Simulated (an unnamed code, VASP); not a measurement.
# Cross-check of MoSeS (2H-MoSSe monolayer) between VASP and the unnamed code

Wanted: the spread between two codes on one cell, functional and k mesh.

Calculated with the unnamed code; plane waves, with VASP 6.6.1 beside it; single point at PBE with D3(BJ).

## Step 1: Set-up

The cell holds 3 atoms: 1 Se, 1 Mo and 1 S. Cell: a = 3.215 Å, b = 3.215 Å, c = 21.393 Å, α = 90.0°, β = 90.0°, γ = 120.0°. Vacuum lies along c.

Structure file:

```xyz
3
Lattice="3.2154 0.0000 0.0000 -1.6077 2.7846 0.0000 0.0000 0.0000 21.3931" Properties=species:S:1:pos:R:3
Se    0.0000    1.8564    9.0813
Mo    0.0000    0.0000   10.7923
S     0.0000    1.8564   12.3278
```

## Step 2: VASP: single point, PBE with D3(BJ)

With cell and atoms fixed, the geometry can't cause a difference; cores, projectors, grids and the points listed under the comparison can.

Lines of VASP's logs that name or quote its potential files are left out.

INCAR reads:

```
SYSTEM = MoSeS
PREC = Normal
ENCUT = 340
EDIFF = 1E-06
NELM = 120
ISMEAR = -1
SIGMA = 0.05
LREAL = .FALSE.
ALGO = Fast
GGA = PE
IVDW = 12
NBANDS = 22
LORBIT = 11
LWAVE = .FALSE.
LCHARG = .TRUE.
IDIPOL = 3
LDIPOL = .TRUE.
DIPOL = 0.5 0.5 0.502
LVHAR = .TRUE.
LVACPOTAV = .TRUE.
LELF = .TRUE.
NEDOS = 1500
```

POSCAR reads:

```
MoSeS
1.0
    3.2153530674      0.0000000000      0.0000000000
   -1.6076765337      2.7845774385      0.0000000000
    0.0000000000      0.0000000000     21.3930713782
Se Mo S
1 1 1
Direct
    0.3333333333      0.6666666667      0.4244974201
    0.0000000000      0.0000000000      0.5044786957
    0.3333333333      0.6666666667      0.5762540718
```

KPOINTS reads:

```
Automatic mesh
0
Gamma
12 12 1
0 0 0
```

PAW data sets: Se, Mo and S (PBE family, release 64).

The run is started by

```sh
$ mpirun -np 2 vasp_std
```

Numbers of over 12 decimals in the logs are rounded to 6 here.

The program printed:

```text
[banner, memory and clock lines left out]
running    2 mpi-ranks, on    1 nodes
 distrk:  each k-point on    2 cores,    1 groups
 distr:  one band on    1 cores,    2 groups

 POSCAR found type information on POSCAR SeMoS
 POSCAR found :  3 types and       3 ions
 LDA part: xc-table for (Slater+PW92), standard interpolation
 POSCAR, INCAR and KPOINTS ok, starting setup
 FFT: planning ... GRIDC
 FFT: planning ... GRID_SOFT
 FFT: planning ... GRID
 WAVECAR not read
 entering main loop
       N       E                     dE             d eps       ncg     rms          rms(c)
DAV:   1     0.909712239295E+02    0.90971E+02   -0.47277E+03   844   0.429E+02
DAV:   2    -0.126424626082E+02   -0.10361E+03   -0.94704E+02  1088   0.121E+02
DAV:   3    -0.220004232524E+02   -0.93580E+01   -0.92306E+01  1048   0.394E+01
DAV:   4    -0.221644765990E+02   -0.16405E+00   -0.16393E+00  1084   0.626E+00
DAV:   5    -0.221681711341E+02   -0.36945E-02   -0.36943E-02  1102   0.883E-01    0.223E+01
RMM:   6    -0.212263039537E+02    0.94187E+00   -0.24348E+00  1007   0.591E+00    0.779E+00
RMM:   7    -0.210565138772E+02    0.16979E+00   -0.67286E-01   965   0.328E+00    0.664E+00
RMM:   8    -0.208542314042E+02    0.20228E+00   -0.39539E-01  1034   0.259E+00    0.996E-01
RMM:   9    -0.208436199804E+02    0.10611E-01   -0.35156E-02  1145   0.104E+00    0.305E-01
RMM:  10    -0.208414765649E+02    0.21434E-02   -0.47723E-03  1093   0.345E-01    0.233E-01
RMM:  11    -0.208407329481E+02    0.74362E-03   -0.14741E-03  1101   0.173E-01    0.673E-02
RMM:  12    -0.208406427209E+02    0.90227E-04   -0.31247E-04  1118   0.825E-02    0.360E-02
RMM:  13    -0.208407358386E+02   -0.93118E-04   -0.20957E-04  1150   0.555E-02    0.476E-02
RMM:  14    -0.208408876227E+02   -0.15178E-03   -0.34073E-05  1148   0.279E-02    0.119E-02
RMM:  15    -0.208411572830E+02   -0.26966E-03   -0.53811E-05  1172   0.261E-02    0.878E-03
RMM:  16    -0.208412364407E+02   -0.79158E-04   -0.70159E-06  1158   0.129E-02    0.415E-03
RMM:  17    -0.208412926767E+02   -0.56236E-04   -0.33553E-06  1098   0.756E-03    0.538E-03
RMM:  18    -0.208413209222E+02   -0.28246E-04   -0.71894E-07   999   0.400E-03    0.162E-03
RMM:  19    -0.208413259725E+02   -0.50503E-05   -0.23834E-07   976   0.207E-03    0.119E-03
RMM:  20    -0.208413290806E+02   -0.31081E-05   -0.14517E-07   950   0.150E-03    0.347E-04
RMM:  21    -0.208413297490E+02   -0.66833E-06   -0.17026E-08   785   0.789E-04
|                                                                             |
|           W    W    AA    RRRRR   N    N  II  N    N   GGGG   !!!           |
|           W    W   A  A   R    R  NN   N  II  NN   N  G    G  !!!           |
|           W    W  A    A  R    R  N N  N  II  N N  N  G       !!!           |
|           W WW W  AAAAAA  RRRRR   N  N N  II  N  N N  G  GGG   !            |
|           WW  WW  A    A  R   R   N   NN  II  N   NN  G    G                |
|           W    W  A    A  R    R  N    N  II  N    N   GGGG   !!!           |
|                                                                             |
|     Did not find any points to average over, which means that no vacuum     |
|     field-free region was found. Please increase the size of  your cell     |
|     in the dimension of the dipole correction to obtain accurate            |
|     workfunction values.                                                    |
|                                                                             |

   1 F= -.21843364E+02 E0= -.21843364E+02  d E =-.675699E-08
```

OUTCAR, selected parts (step 2):

```text
ion  position               nearest neighbor table
   1  0.333  0.667  0.424-   2 2.52   2 2.52   2 2.52
   2  0.000  0.000  0.504-   3 2.41   3 2.41   3 2.41   1 2.52   1 2.52   1 2.52
   3  0.333  0.667  0.576-   2 2.41   2 2.41   2 2.41

  LATTYP: Found a hexagonal cell.
 ALAT       =     3.2153530674
 C/A-ratio  =     6.6534128383

 Subroutine GETGRP returns: Found  6 space group operations
 (whereof  6 operations were pure point group operations)

The static configuration has the point symmetry C_3v.

 Found     19 irreducible k-points:

   k-points           NKPTS =     19   k-points in BZ     NKDIM =     19   number of bands    NBANDS=     22

   dimension x,y,z NGX =    16 NGY =   16 NGZ =   96
   dimension x,y,z NGXF=    32 NGYF=   32 NGZF=  192

   ENCUT  =  340.0 eV  24.99 Ry    5.00 a.u.   4.83  4.83 32.16*2*pi/ulx,y,z

   NELECT =      18.0000    total number of electrons

 k-points in reciprocal lattice and weights: Automatic mesh
   0.00000000  0.00000000  0.00000000       0.007
   0.08333333 -0.00000000  0.00000000       0.042
   0.16666667 -0.00000000  0.00000000       0.042
   0.25000000 -0.00000000  0.00000000       0.042
   0.33333333 -0.00000000  0.00000000       0.042
   0.41666667 -0.00000000  0.00000000       0.042
   0.50000000 -0.00000000  0.00000000       0.021
   0.08333333  0.08333333  0.00000000       0.042
   0.16666667  0.08333333  0.00000000       0.083
[...]
0.33333333  0.25000000  0.00000000       0.083
   0.33333333  0.33333333  0.00000000       0.014

 dipolmoment           0.000000      0.000000      0.037312 electrons x Angstroem

 average (electrostatic) potential at core
       1 -60.6334       2 -45.8620       3 -93.7542

 E-fermi :  -1.6912

 k-point     1 :       0.0000    0.0000    0.0000
  band No.  band energies     occupation
    ...
      5      -4.9203      2.00000
      6      -4.4966      2.00000
      7      -3.6433      2.00000
      8      -3.6433      2.00000
      9      -2.6207      2.00000
     10       0.3962      0.00000
     11       0.3962      0.00000
     12       0.7244      0.00000
     13       0.7244      0.00000
     14       2.2204      0.00000
    ...

 k-point     2 :       0.0833   -0.0000    0.0000
  band No.  band energies     occupation
    ...
      5      -4.8386      2.00000
      6      -4.6813      2.00000
      7      -3.7819      2.00000
      8      -3.5845      2.00000
      9      -2.6444      2.00000
     10       0.2068      0.00000
     11       0.3094      0.00000
     12       0.4635      0.00000
     13       0.6747      0.00000
     14       2.3966      0.00000
    ...

 k-point     3 :       0.1667   -0.0000    0.0000
  band No.  band energies     occupation
    ...
      5      -5.1949      2.00000
      6      -4.6951      2.00000
      7      -4.0151      2.00000
      8      -3.6533      2.00000
      9      -2.8232      2.00000
     10      -0.3684      0.00000
     11       0.1093      0.00000
     12       0.2092      0.00000
     13       0.9556      0.00000
     14       2.8103      0.00000
    ...

 Edisp (eV)   -1.00203

  Total      -0.08300    -0.08300    -0.12685     0.00000     0.00000     0.00000
  in kB      -0.69426    -0.69426    -1.06109     0.00000     0.00000     0.00000
  external pressure =       -0.82 kB  Pullay stress =        0.00 kB

  energy-cutoff  :      340.00
  volume of cell :      191.54
      direct lattice vectors                 reciprocal lattice vectors
     3.215353067  0.000000000  0.000000000     0.311007836  0.179560458  0.000000000
    -1.607676534  2.784577438  0.000000000     0.000000000  0.359120916  0.000000000
     0.000000000  0.000000000 21.393071378     0.000000000  0.000000000  0.046744106

 POSITION                                       TOTAL-FORCE (eV/Angst)
 -----------------------------------------------------------------------------------
     -0.00000      1.85638      9.08130         0.000000     -0.000000      0.013242
      0.00000      0.00000     10.79235        -0.000000     -0.000000      0.000765
     -0.00000      1.85638     12.32784        -0.000000      0.000000     -0.014006
 -----------------------------------------------------------------------------------
    total drift:                                0.000001     -0.000003      0.000472

  FREE ENERGIE OF THE ION-ELECTRON SYSTEM (eV)
  ---------------------------------------------------
  free  energy   TOTEN  =       -21.8433642012 eV

  energy  without entropy=      -21.8433641945  energy(sigma->0) =      -21.84336420

 vacuum level on the upper side and lower side of the slab         3.479         2.725

 total charge
# of ion       s       p       d       tot
------------------------------------------
    1        1.481   2.330   0.064   3.875
    2        0.406   0.570   4.410   5.385
    3        1.362   2.331   0.000   3.694
--------------------------------------------------
tot          3.249   5.231   4.473  12.953

[... 3 further parts left out ...]
```

This run has no spin polarisation, so a moment on Mo, if there is one, isn't seen. LASPH is off, so gradient terms of the non-spherical density inside the spheres are left out; for open d or f shells this can shift gaps and moments. The data set Mo keeps the semicore shell frozen, which is cheaper and a little less accurate.

## Step 3: unnamed code: single point, PBE with D3(BJ)

The unnamed code runs on its default PAW (the set named soft_2) files.

The same cell, functional, mesh and smearing now go to the unnamed code, which takes its cutoff from its data sets.

input.yaml reads:

```yaml
crystal:
  lattice:
    - [3.2153530674, 0.0, 0.0]
    - [-1.6076765337, 2.7845774385, 0.0]
    - [0.0, 0.0, 21.3930713782]
  atoms:
    - { symbol: Se, position: [0.3333333333, 0.6666666667, 0.4244974201] }
    - { symbol: Mo, position: [0.0, 0.0, 0.5044786957] }
    - { symbol: S, position: [0.3333333333, 0.6666666667, 0.5762540718] }
hamiltonian:
  xc: pbe
  pseudopotentials: { kind: paw }
  dispersion: d3bj
kpoints:
  mp_grid: { grid: [12, 12, 1] }
scf:
  occupations: { method: fermi_dirac, width: 0.05 }
  n_extra_bands: 4
efield:
  axis: 3
  dipole_correction: true
  ramp_width: 0.04
output:
  forces: true
  eigenvalues: true
```

The run is started by

```sh
$ dft run input.yaml --threads 2 --pin off --max-ram 4608MiB --backend cpu --events-out ev --progress --plain --runs-dir out
```

The program printed:

```text
scf.n_extra_bands = 4 over 18 filled bands (N_el = 36.0): the run solves 22 bands
Engine: dft, aarch64-unknown-linux-gnu
Pseudopotentials: kind: paw
Pseudopotential: Se, paw, valence charge 16, recommended cutoff 420 eV (normal), Se.paw
Pseudopotential: Mo, paw, valence charge 14, recommended cutoff 420 eV (normal), Mo.paw
Pseudopotential: S, paw, valence charge 6, recommended cutoff 420 eV (normal), S.paw
Functional definition: PBE
  parameter kappa = 0.804
  parameter beta = 0.066725
  exchange = pbe_x(kappa = kappa, mu = beta*pi^2/3)
  correlation = pbe_c(beta = beta)
Crystal: 3 atoms, lattice volume = 191.541 Å³
Basis set: ecut = 420 eV, 3815 PW (Γ), exchange–correlation on 48×48×288 points (8 copies of the dense FFT grid, shifted against one another)
Bands: 22, of which v1, the nominal top of the filled ones, is band 18 counted from 1 (17 counted from 0)
Symmetry: 6 space group operations
Space group: P3m1 (ITA 156), of the structure as read, at distance tolerance 5.8e-5 Å
k-points: 19 of 144 (time reversal used)
Non-local potential: Se, projectors of the file, l = 0: 2, l = 1: 2, l = 2: 3, l = 3: 1
Non-local potential: Mo, projectors of the file, l = 0: 3, l = 1: 2, l = 2: 2, l = 3: 1
Non-local potential: S, projectors of the file, l = 0: 2, l = 1: 2, l = 2: 2
PAW form: soft (Blöchl's): semilocal exchange-correlation on the pseudo side does not see the compensation charge
PAW one-centre angular grid: Se, 590 points (default); XC on 64 Gauss nodes
PAW one-centre angular grid: Mo, 590 points (default); XC on 64 Gauss nodes
PAW one-centre angular grid: S, 110 points (default); XC on 64 Gauss nodes
Initial density: superposition of atomic densities (neutral atoms: chi_scale 0, normalization atom), corrected by the library's trained network
Initial wavefunctions: pseudopotential atomic-orbital guess
Functional: x = pbe(κ = 0.804, μ = 0.219515), c = pbe(β = 0.066725)
SCF iter   1: F=—  HF=-11330.490965 eV  |F-HF|=—  |Δ(HF+E_count)|=         —  Δρ=3.68e-3  dr2=1.35e-1  ethr=1.77e-3  p=-0.064 e·Å  D=-6.04e-2 V/Å  ΔV_dip=1.29 eV  dr2_dipole=3.49e-2  V_vac-E_F(+/−)=5.47/4.18 eV  ⟨swp⟩=9.2  Hψ=2372  notcnv=0
efield: sawtooth ramp at fractional position 0.9804 (placed from the atoms, in the widest stretch of the axis that holds none; the zero of the levels goes with the place), width 0.0400; the density the first Hamiltonian is built on has a dipole p = -0.064 e·Å; the dipole correction subtracts the counter field D = -6.04e-2 V/Å, which shifts the + side's vacuum level by +1.29 eV against the − side's; the planar-averaged density in the ramp window peaks in size at 2.1e-5 e/Å³
preconditioner: auto → none  [insulator: Δε(μ)=1.682 eV  Ē_g=7.917 eV  σ=0.050 eV  W_gap=1.00  n_scr=14 (ndim 8)  ℏωp=11.4 eV  f_vac=0.682  D(μ)=0.00/eV (n_scr^D=0)  ε∞_Penn≈3.1]
SCF iter   2: F=—  HF=-11330.814788 eV  |F-HF|=—  |Δ(HF+E_count)|=   3.24e-1  Δρ=1.22e-2  dr2=3.21e0  ethr=3.74e-4  p=0.072 e·Å  D=6.81e-2 V/Å  ΔV_dip=-1.46 eV  dr2_dipole=8.20e-1  V_vac-E_F(+/−)=4.17/5.63 eV  ⟨swp⟩=4.6  Hψ=1071  notcnv=0  recentre
SCF iter   3: F=—  HF=-11330.481111 eV  |F-HF|=—  |Δ(HF+E_count)|=   3.34e-1  Δρ=2.06e-3  dr2=5.05e-3  ethr=3.74e-4  p=-0.043 e·Å  D=-4.11e-2 V/Å  ΔV_dip=0.88 eV  dr2_dipole=7.65e-4  V_vac-E_F(+/−)=5.25/4.37 eV  ⟨swp⟩=4.1  Hψ=841  notcnv=0
SCF iter   4: F=—  HF=-11330.486180 eV  |F-HF|=—  |Δ(HF+E_count)|=   5.07e-3  Δρ=1.65e-3  dr2=1.26e-2  ethr=1.40e-5  p=-0.040 e·Å  D=-3.78e-2 V/Å  ΔV_dip=0.81 eV  dr2_dipole=1.05e-4  V_vac-E_F(+/−)=5.27/4.46 eV  ⟨swp⟩=2.1  Hψ=805  notcnv=0
SCF iter   5: F=—  HF=-11330.485476 eV  |F-HF|=—  |Δ(HF+E_count)|=   7.04e-4  Δρ=2.68e-4  dr2=2.40e-4  ethr=1.40e-5  p=-0.038 e·Å  D=-3.59e-2 V/Å  ΔV_dip=0.77 eV  dr2_dipole=1.04e-5  V_vac-E_F(+/−)=5.16/4.39 eV  ⟨swp⟩=2.0  Hψ=548  notcnv=0
SCF iter   6: F=—  HF=-11330.485446 eV  |F-HF|=—  |Δ(HF+E_count)|=   2.95e-5  Δρ=1.60e-4  dr2=5.79e-5  ethr=6.66e-7  p=-0.038 e·Å  D=-3.58e-2 V/Å  ΔV_dip=0.77 eV  dr2_dipole=8.07e-7  V_vac-E_F(+/−)=5.17/4.40 eV  ⟨swp⟩=2.1  Hψ=560  notcnv=0
SCF iter   7: F=—  HF=-11330.485420 eV  |F-HF|=—  |Δ(HF+E_count)|=   2.62e-5  Δρ=2.04e-5  dr2=6.57e-7  ethr=1.61e-7  p=-0.038 e·Å  D=-3.59e-2 V/Å  ΔV_dip=0.77 eV  dr2_dipole=7.10e-9  V_vac-E_F(+/−)=5.17/4.41 eV  ⟨swp⟩=2.2  Hψ=637  notcnv=0
SCF iter   8: F=-11330.485420 eV  HF=-11330.485420 eV  |F-HF|=7.64e-8  |Δ(HF+E_count)|=   1.74e-8  Δρ=5.84e-6  dr2=3.16e-8  ethr=2.78e-10  p=-0.038 e·Å  D=-3.59e-2 V/Å  ΔV_dip=0.77 eV  dr2_dipole=1.35e-9  V_vac-E_F(+/−)=5.18/4.41 eV  ⟨swp⟩=8.5  Hψ=2293  notcnv=0
SCF 1 converged in 8 iterations: F = -11330.485420 eV  dr2 = 3.16e-8
  greatest PAW one-centre occupation: 1.000 electrons in one spin orbital (limit 2), on the Se atom at site 0 (counted from 0), in its partial waves of l = 2
SCF converged after 8 iterations
Free energy (F): -11330.485420 eV
Harris-Foulkes:  -11330.485420 eV  (|F-HF|=7.64e-8)
Internal energy: -11330.485420 eV  (E = F + TS)
E sigma→0 (E₀):  -11330.485420 eV
Fermi energy:    0.207823 eV
Dipole field:    D = -0.035939 V/Å  (p = -0.038042 e·Å, saw-weighted, corrected)
Work function:   Φ+ = 5.1759 eV   Φ− = 4.4071 eV
Levels:          The Fermi level and band energies are counted from a zero that moves with the ramp; work functions are not
--- Per-component energies (eV) ---
  E_band       = -916.406311
  E_kinetic    = 667.843522
  E_local      = -32551.203193  (includes V_loc(G=0)·N_el)
  E_nonlocal   = -424.496168
  E_hartree    = 15868.797926
  E_xc         = -385.672619
  E_vxc        = -415.802522  (∫ρ·V_xc dr)
  E_paw        = -5712.775552  (= ΣΔE_a)
  E_vpaw       = 70.195046  (= ΣTr[D̂ρ^β])
  E_aug_tail   = -0.000559  (compensation charges beyond the density's cutoff)
  E_efield     = 0.000684  (sawtooth field / dipole correction)
  E_vefield    = -0.537849  (∫n·V_field dr)
  E_ewald      = 11208.022665
  E_disp       = -1.002124  (pairwise vdW)
  E_smearing   = -0.000000  (= −TS)
  E_closure    = -0.000000  (closes the sum)
  Σ components = -11330.485420   (vs F -11330.485420, Δ=0.00e0)
--- Forces (eV/Å), atoms counted from 1 ---
  atom   1  Se    -0.00000000     0.00000000     0.01802924
  atom   2  Mo    -0.00000000    -0.00000000     0.00458867
  atom   3  S      0.00000000     0.00000000    -0.02264598
  max |Σ_I F_I| component: 2.81e-5 eV/Å
--- Band table (eV; the first three rows and the last of 19) ---
  k-point 0: bands = [... 14 lower, -2.6191, -1.7465, -1.7465, -0.7125, 2.2738, 2.2738, 2.6079, 2.6079]
  k-point 1: bands = [... 14 lower, -2.7977, -1.8846, -1.6921, -0.7367, 2.0891, 2.1982, 2.3521, 2.5525]
  k-point 2: bands = [... 14 lower, -2.8085, -2.1151, -1.7654, -0.9173, 1.5258, 2.0057, 2.0995, 2.8460]
  k-point 18: bands = [... 14 lower, -4.0744, -3.5601, -2.7772, -0.6136, 1.0657, 2.1877, 2.7715, 4.1329]
```

Elapsed: 3.9 s, on 2 threads of Arm Neoverse V2, shared host; peak memory 0.43 GiB; 7.1 s of CPU time.

Reading the cycles: dr2 is the Hartree energy of the density residual (eV), the measure of convergence; HF is the Harris–Foulkes estimate of the energy, which meets the free energy F at convergence.

## Step 4: Comparison

Known differences besides the potentials themselves: the data sets hold 36 valence electrons in the unnamed code (default PAW (the set named soft_2) files) and 18 in VASP; the cutoff is 420 eV in the unnamed code and 340 eV in VASP (PREC = Normal); VASP leaves aspherical gradient terms in its spheres out (LASPH is not set), the unnamed code keeps them. Total energies have different zeros and are not compared.

Compared:

```csv
quantity,unnamed code,VASP,difference
gap on the k mesh (eV),1.679,1.673,+0.006
```

At this near-relaxed geometry the largest component of a force difference is 9 meV/Å. A gap on the mesh is an upper bound, since the band edges may lie between its points.

## Step 5: Results

- difference in gap on the k mesh (single point, PBE with D3(BJ)): 0.0059 eV

The difference in gap on the k mesh is 0.0059 eV (single point, PBE with D3(BJ)), within the 0.08 eV picked in this series as the mark of a large difference. Such differences can come from data sets, numerical settings and the points named under the comparisons, not from the functional's error against experiment.

[Lines on the potential files, build, host, timing and source positions are cut from VASP's logs without a mark.]

[Logs are printed without paths, hosts, clocks, repeated set-up lines and the standing remarks that a program may print on its own settings, such as how far it seeks lower states.]

[Hosts, paths, dates, database ids (printed as entryN), source tags and the programs' standing remarks are cut or masked in the printed files.]
